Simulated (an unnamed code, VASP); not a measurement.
## GeH5CBr3N2 (CH(NH2)2GeBr3): VASP beside the unnamed code

Wanted: the spread between two codes on one cell, functional and k mesh. The cell is generated by rule, not measured, and may not be a known phase. The cell is taken from a series of runs on this material, whose earlier steps may have relaxed, scaled, displaced or heated it; both programs get it as it stands.

Program: the unnamed code. Level of theory: plane waves, with VASP 6.6.1 beside it; HSE06. Results are calculated unless marked as measured.

The structure was built from a prototype and need not be the compound's stable phase.

### 1. The starting structure

The cell holds 12 atoms: 1 C, 5 H, 2 N, 1 Ge and 3 Br. Its edges and angles: a = 5.960 Å, b = 5.862 Å, c = 5.957 Å, α = 89.0°, β = 80.4°, γ = 91.1°. It derives from Br3C1Ge1H5N2.

### 2. VASP: single point, HSE06

A single point takes one fixed geometry, so differences don't come from the geometry; what else differs is listed under the comparison.

Lines of VASP's logs that name or quote its potential files are left out.

The run reads the wave functions of an earlier VASP run, which isn't shown here.

Contents of INCAR:

```
SYSTEM = GeH5CBr3N2
PREC = Accurate
ENCUT = 520
EDIFF = 1E-06
NELM = 100
ISMEAR = 0
SIGMA = 0.01
LREAL = .FALSE.
ALGO = Normal
LHFCALC = .TRUE.
AEXX = 0.25
GGA = PE
HFSCREEN = 0.208
LASPH = .TRUE.
NBANDS = 39
PRECFOCK = Fast
LORBIT = 11
LWAVE = .FALSE.
LCHARG = .FALSE.
KPAR = 8
NCORE = 2
ISIF = 2
```

Contents of POSCAR:

```
GeH5CBr3N2
1.0
    5.9391948117     -0.0595617958      0.4977235936
   -0.0595617958      5.8618311573      0.0555080471
    0.4977235936      0.0555080471      5.9358539308
C H N Ge Br
1 5 2 1 3
Direct
    0.9717902471      0.9336048226      0.0277765727
    0.9057018200      0.7665189356      0.0936635303
    0.7547376751      0.9432008455      0.7996230617
    0.2002520200      0.9427904704      0.2445291050
    0.9360708792      0.1810852635      0.7875393173
    0.2124702223      0.1808465556      0.0635853828
    0.8808375156      0.0271050220      0.8637119420
    0.1362153539      0.0268250514      0.1185899680
    0.4752761125      0.5297811285      0.5241445256
    0.4690200572      0.5099244935      0.9513897570
    0.5082291850      0.9636899728      0.4917525963
    0.0482669867      0.5098778400      0.5307573537
```

Contents of KPOINTS:

```
Automatic mesh
0
Gamma
4 4 4
0 0 0
```

PAW data sets: C, H, N, Ge_d and Br (PBE family, release 64).

On the command line:

```bash
mpirun -np 16 vasp_std
```

Numbers of over 12 decimals in the logs are rounded to 6 here.

The program printed:

```text
[banner, memory and clock lines left out]
running   16 mpi-ranks, on    1 nodes
 distrk:  each k-point on    2 cores,    8 groups
 distr:  one band on    2 cores,    1 groups

 POSCAR found type information on POSCAR C H N GeBr
 POSCAR found :  5 types and      12 ions
 LDA part: xc-table for (Slater+PW92), standard interpolation
 found WAVECAR, reading the header
 POSCAR, INCAR and KPOINTS ok, starting setup
 FFT: planning ... GRIDC
 FFT: planning ... GRID_SOFT
 FFT: planning ... GRID
 reading WAVECAR
 the WAVECAR file was read successfully
 initial charge from wavefunction
 entering main loop
       N       E                     dE             d eps       ncg     rms          rms(c)
DAV:   1    -0.683205659606E+02   -0.68321E+02   -0.11192E+00  3257   0.908E+00    0.134E+00
DAV:   2    -0.683247544728E+02   -0.41885E-02   -0.85528E-02  3456   0.160E+00    0.849E-01
DAV:   3    -0.683185543122E+02    0.62002E-02   -0.10694E-02  3553   0.704E-01    0.486E-01
DAV:   4    -0.683178323379E+02    0.72197E-03   -0.29569E-03  3368   0.315E-01    0.296E-01
DAV:   5    -0.683176033538E+02    0.22898E-03   -0.35091E-04  3720   0.120E-01    0.178E-01
DAV:   6    -0.683175035981E+02    0.99756E-04   -0.10205E-04  3616   0.641E-02    0.100E-01
DAV:   7    -0.683174759701E+02    0.27628E-04   -0.32194E-05  3528   0.324E-02    0.561E-02
DAV:   8    -0.683174674159E+02    0.85542E-05   -0.63245E-06  3456   0.137E-02    0.317E-02
DAV:   9    -0.683174647934E+02    0.26226E-05   -0.17922E-06  3040   0.743E-03    0.182E-02
DAV:  10    -0.683174640304E+02    0.76298E-06   -0.58726E-07  2242   0.474E-03
   1 F= -.68317464E+02 E0= -.68317464E+02  d E =-.148428E-27
```

OUTCAR, selected parts (step 2):

```text
ion  position               nearest neighbor table
   1  0.972  0.934  0.028-   2 1.09   8 1.31   7 1.31
   2  0.906  0.767  0.094-   1 1.09
   3  0.755  0.943  0.800-   7 1.02
   4  0.200  0.943  0.245-   8 1.02
   5  0.936  0.181  0.788-   7 1.03
   6  0.212  0.181  0.064-   8 1.03
   7  0.881  0.027  0.864-   3 1.02   5 1.03   1 1.31
   8  0.136  0.027  0.119-   4 1.02   6 1.03   1 1.31
   9  0.475  0.530  0.524-  12 2.54  10 2.54  11 2.55
  10  0.469  0.510  0.951-   9 2.54
  11  0.508  0.964  0.492-   9 2.55
  12  0.048  0.510  0.531-   9 2.54

  LATTYP: Found a triclinic cell.
 ALAT       =     5.9569431596
 B/A-ratio  =     1.5277661570
 C/A-ratio  =     1.6010634494
 COS(alpha) =     0.0001140791
 COS(beta)  =     0.5096060651
 COS(gamma) =     0.7635128762

 Subroutine GETGRP returns: Found  1 space group operations
 (whereof  1 operations were pure point group operations)

The static configuration has the point symmetry C_1 .

 Found     36 irreducible k-points:

   k-points           NKPTS =     36   k-points in BZ     NKDIM =     64   number of bands    NBANDS=     39

   dimension x,y,z NGX =    48 NGY =   48 NGZ =   48
   dimension x,y,z NGXF=    96 NGYF=   96 NGZF=   96

   ENCUT  =  520.0 eV  38.22 Ry    6.18 a.u.  11.08 10.90 11.08*2*pi/ulx,y,z

   NELECT =      54.0000    total number of electrons

 k-points in reciprocal lattice and weights: Automatic mesh
   0.00000000  0.00000000  0.00000000       0.016
   0.25000000  0.00000000 -0.00000000       0.031
   0.50000000  0.00000000 -0.00000000       0.016
   0.00000000  0.25000000 -0.00000000       0.031
   0.25000000  0.25000000 -0.00000000       0.031
   0.50000000  0.25000000 -0.00000000       0.031
  -0.25000000  0.25000000  0.00000000       0.031
   0.00000000  0.50000000 -0.00000000       0.016
   0.25000000  0.50000000 -0.00000000       0.031
[...]
0.25000000  0.50000000  0.50000000       0.031
   0.50000000  0.50000000  0.50000000       0.016

  exchange ACFDT corr.  =         0.00000000  see jH, gK, PRB 81, 115126

 average (electrostatic) potential at core
       1 -52.8576       2 -34.0993       3 -35.1020       4 -35.1038       5 -35.0994
       6 -35.1002       7 -64.5504       8 -64.5516       9 -71.8698      10 -60.9859
      11 -61.0061      12 -60.9863

 E-fermi :  -0.0748

 k-point     1 :       0.0000    0.0000    0.0000
  band No.  band energies     occupation
    ...
     23      -2.4374      2.00000
     24      -2.2751      2.00000
     25      -2.1186      2.00000
     26      -2.0945      2.00000
     27      -1.5719      2.00000
     28       4.2395      0.00000
     29       5.0229      0.00000
     30       5.7822      0.00000
     31       6.1497      0.00000
     32       6.1703      0.00000
    ...

 k-point     2 :       0.2500    0.0000   -0.0000
  band No.  band energies     occupation
    ...
     23      -2.4458      2.00000
     24      -2.2859      2.00000
     25      -2.1885      2.00000
     26      -2.0587      2.00000
     27      -1.5364      2.00000
     28       4.2720      0.00000
     29       4.5675      0.00000
     30       5.4601      0.00000
     31       5.9055      0.00000
     32       6.0650      0.00000
    ...

 k-point     3 :       0.5000    0.0000   -0.0000
  band No.  band energies     occupation
    ...
     23      -2.3867      2.00000
     24      -2.2495      2.00000
     25      -2.1690      2.00000
     26      -2.0214      2.00000
     27      -1.3949      2.00000
     28       3.3687      0.00000
     29       4.2937      0.00000
     30       5.7809      0.00000
     31       5.8772      0.00000
     32       6.2920      0.00000
    ...

  Total       -0.5392642     -0.6608285     -0.5335720     -0.5623701      0.5698546     -0.9040407
  in kB       -4.2113455     -5.1606936     -4.1668925     -4.3917895      4.4502396     -7.0600420
  external PRESSURE =      -4.5129772 kB  Pullay stress =       0.0000000 kB

  energy-cutoff  :      520.00
  volume of cell :      205.16
      direct lattice vectors                 reciprocal lattice vectors
     5.939194812 -0.059561796  0.497723594     0.169584741  0.001857960 -0.014237119
    -0.059561796  5.861831157  0.055508047     0.001857960  0.170630619 -0.001751412
     0.497723594  0.055508047  5.935853931    -0.014237119 -0.001751412  0.169677923

 POSITION                                       TOTAL-FORCE (eV/Angst)
 -----------------------------------------------------------------------------------
      5.72987      5.41629      0.70038         0.099493      0.287007     -0.100185
      5.38010      4.44446      1.04931         0.082557      0.220807     -0.082672
      4.82435      5.52832      5.17445         0.320842      0.187239      0.204660
      1.25489      5.52812      1.60349        -0.204755      0.188282     -0.321567
      5.94070      1.04945      5.15067        -0.106116     -0.383023      0.203040
      1.28278      1.05097      0.49322        -0.201897     -0.382406      0.105185
      5.65974      0.15436      5.56679         0.086960     -0.064696      0.097080
      0.86644      0.15571      0.77322        -0.096689     -0.064482     -0.082355
      3.05208      3.10627      3.37721        -0.127128      0.131309      0.127552
      3.22876      3.01397      5.90906        -0.026747      0.036659     -0.204099
      3.20583      5.64601      3.22542        -0.031181     -0.193521      0.027102
      0.52047      3.01540      3.20282         0.204662      0.036823      0.026259
 -----------------------------------------------------------------------------------
    total drift:                               -0.002146      0.004585      0.001955

  FREE ENERGIE OF THE ION-ELECTRON SYSTEM (eV)
  ---------------------------------------------------
  free  energy   TOTEN  =       -68.3174640304 eV

  energy  without entropy=      -68.3174640304  energy(sigma->0) =      -68.31746403

 total charge
# of ion       s       p       d       tot
------------------------------------------
    1        0.882   1.740   0.000   2.622
    2        0.639   0.050   0.000   0.688
    3        0.613   0.090   0.000   0.704
    4        0.613   0.090   0.000   0.704
    5        0.608   0.088   0.000   0.696
    6        0.608   0.088   0.000   0.696
    7        1.225   2.829   0.000   4.054
    8        1.225   2.829   0.000   4.054
    9        1.362   0.669  10.029  12.060
   10        1.608   3.282   0.011   4.901
   11        1.608   3.285   0.012   4.905
   12        1.608   3.282   0.011   4.901
--------------------------------------------------
tot         12.598  18.323  10.063  40.984

[... 3 further parts left out ...]
```

The run ends at a pressure of -0.45 GPa, with forces up to 0.45 eV/Å.

[end of part 1 of 2]

[Lines on the potential files, build, host, timing and source positions are cut from VASP's logs without a mark.]

[Logs are printed without paths, hosts, clocks, repeated set-up lines and the standing remarks that a program may print on its own settings, such as how far it seeks lower states.]

[Hosts, paths, dates, database ids (printed as entryN), source tags and the programs' standing remarks are cut or masked in the printed files.]

[VASP runs that did not converge can be left out without a line of their own.]
